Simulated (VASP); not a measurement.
Level of theory: PBEsol GGA, VASP's PBE PAW potentials (set 64) (plane waves; VASP).

The input files of a VASP run:

**POSCAR**
```
Ta
4.1757850
  0.0000000000   0.4999999799   0.4999999799
  0.4999999799   0.0000000000   0.4999999799
  0.4999999799   0.4999999799   0.0000000000
Ta
1
Cart
  0.0000000000   0.0000000000   0.0000000000
```

KPOINTS:
```
k-points along high-symmetry lines
15
Line-mode
Reciprocal
  0.000000   0.000000   0.000000 ! GAMMA
  0.500000   0.000000   0.500000 ! X

  0.500000   0.000000   0.500000 ! X
  0.625000   0.250000   0.625000 ! U

  0.375000   0.375000   0.750000 ! K
  0.000000   0.000000   0.000000 ! GAMMA

  0.000000   0.000000   0.000000 ! GAMMA
  0.500000   0.500000   0.500000 ! L

  0.500000   0.500000   0.500000 ! L
  0.500000   0.250000   0.750000 ! W

  0.500000   0.250000   0.750000 ! W
  0.500000   0.000000   0.500000 ! X
```

INCAR:
```
SYSTEM  =  Ta
PREC  =  Accurate; ENCUT  =  400; LREAL  =  F
LASPH  =  T; ICHARG  =  11
EDIFF  =  1E-7; NELM  =  100; ALGO  =  Normal
LMAXMIX  =  6
ISMEAR  =  0; SIGMA  =  0.05
GGA  =  PS
LWAVE  =  F; LCHARG  =  F; LORBIT  =  11
```

POTCAR, in this order: Ta_pv (PBE.64 set). Program: vasp_std. Read from the step before: CHGCAR.

Output of the run:

### OUTCAR
```
 ion  position               nearest neighbor table
   1  0.000  0.000  0.000-
  LATTYP: Found a face centered cubic cell.
 ALAT       =     4.1757848320
 Subroutine PRICEL returns:
 Original cell was already a primitive cell.
 Subroutine GETGRP returns: Found 48 space group operations
The static configuration has the point symmetry O_h .
The dynamic configuration has the point symmetry O_h .
 Subroutine INISYM returns: Found 48 space group operations
   k-points           NKPTS =     90   k-points in BZ     NKDIM =     90   number of bands    NBANDS=      9
   number of dos      NEDOS =    301   number of ions     NIONS =      1
   total plane-waves  NPLWV =   8000
   dimension x,y,z NGX =    20 NGY =   20 NGZ =   20
   dimension x,y,z NGXF=    40 NGYF=   40 NGZF=   40
   ions per type =               1
   PREC   = accura    normal or accurate (medium, high low for compatibility)
   ISTART =      0    job   : 0-new  1-cont  2-samecut
   ICHARG =     11    charge: 1-file 2-atom 10-const
   ISPIN  =      1    spin polarized calculation?
   LNONCOLLINEAR =      F non collinear calculations
   LSORBIT =      F    spin-orbit coupling
   INIWAV =      1    electr: 0-lowe 1-rand  2-diag
   ENCUT  =  400.0 eV  29.40 Ry    5.42 a.u.   4.82  4.82  4.82*2*pi/ulx,y,z
   NELM   =    100;   NELMIN=  2; NELMDL= -5     # of ELM steps
   EDIFF  = 0.1E-06   stopping-criterion for ELM
   LREAL  =      F    real-space projection
   NLSPLINE    = F    spline interpolate recip. space projectors
   LMAXMIX     =    6 max onsite mixed and CHGCAR
   VOSKOWN=      0    Vosko Wilk Nusair interpolation
   EDIFFG = 0.1E-05   stopping-criterion for IOM
   NSW    =      0    number of steps for IOM
   NBLOCK =      1;   KBLOCK =      1    inner block; outer block
   IBRION =     -1    ionic relax: 0-MD 1-quasi-New 2-CG
   NFREE  =      0    steps in history (QN), initial steepest desc. (CG)
   ISIF   =      2    stress and relaxation
   ISYM   =      2    0-nonsym 1-usesym 2-fastsym
   TEIN   =    0.0    initial temperature
   TEBEG  =    0.0;   TEEND  =   0.0 temperature during run
   SMASS  =  -3.00    Nose mass-parameter (am)
...
```

OSZICAR:
```
       N       E                     dE             d eps       ncg     rms          rms(c)
DAV:   1     0.376692868273E+02    0.37669E+02   -0.59854E+03  1620   0.960E+02
DAV:   2    -0.124065992150E+02   -0.50076E+02   -0.49067E+02  2121   0.219E+02
DAV:   3    -0.129946291233E+02   -0.58803E+00   -0.55829E+00  2018   0.235E+01
DAV:   4    -0.130008155295E+02   -0.61864E-02   -0.47509E-02  2034   0.150E+00
DAV:   5    -0.130009025360E+02   -0.87006E-04   -0.86840E-04  1907   0.106E-01
DAV:   6    -0.130009042427E+02   -0.17067E-05   -0.17066E-05  2104   0.101E-02
DAV:   7    -0.130009042805E+02   -0.37845E-07   -0.37435E-07  1832   0.114E-03
   1 F= -.13000904E+02 E0= -.12998544E+02  d E =-.472107E-02
```

OUTCAR:
```
 val. band max:        6.0873769921   @ k =   0.0268   0.0268   0.0536

 cond. band min:       6.1043457551   @ k =   0.5000   0.4286   0.5714



 k-point     1 :       0.0000    0.0000    0.0000
  band No.  band energies     occupation
      1     -27.8498      2.00000
      2     -27.8498      2.00000
      3     -27.8498      2.00000
      4      -2.6543      2.00000
      5       6.0403      1.91189
      6       6.0403      1.91189
      7       6.0403      1.91189
      8       9.1570      0.00000
      9       9.1570      0.00000

 k-point     2 :       0.0357    0.0000    0.0357
  band No.  band energies     occupation
      1     -27.8649      2.00000
      2     -27.8550      2.00000
      3     -27.8550      2.00000
      4      -2.5826      2.00000
      5       5.9618      1.99991
      6       6.0831      1.37917
      7       6.0831      1.37916
      8       9.0592      0.00000
      9       9.1821      0.00000

 k-point     3 :       0.0714    0.0000    0.0714
  band No.  band energies     occupation
      1     -27.9092      2.00000
      2     -27.8705      2.00000
      3     -27.8705      2.00000
      4      -2.3703      2.00000
      5       5.7391      2.00000
      6       6.2113      0.00174
      7       6.2113      0.00174
      8       8.7774      0.00000
      9       9.2567      0.00000

 k-point     4 :       0.1071    0.0000    0.1071
  band No.  band energies     occupation
      1     -27.9796      2.00000
      2     -27.8954      2.00000
      3     -27.8954      2.00000
      4      -2.0261      2.00000
      5       5.4049      2.00000
      6       6.4242      0.00000
      7       6.4242      0.00000
      8       8.3454      0.00000
      9       9.3788      0.00000

 k-point     5 :       0.1429    0.0000    0.1429
  band No.  band energies     occupation
      1     -28.0714      2.00000
      2     -27.9283      2.00000
      3     -27.9283      2.00000
      4      -1.5658      2.00000
...
```

The density is held fixed in this step, so its total energy and stress have no physical meaning. This is a metal: the printed valence band maximum and conduction band minimum are only the levels next to the Fermi level at the sampled points, not the edges of a gap. That Fermi level and the occupations come from filling the points on the path, not a uniform mesh, so they can differ from the self-consistent ones. Unless said otherwise, spin-orbit coupling is left out, though it shifts the bands of the heavy elements here.

The structure was generated: Ta was put into the fcc type (Fm-3m), which need not be its known phase. It was relaxed first.
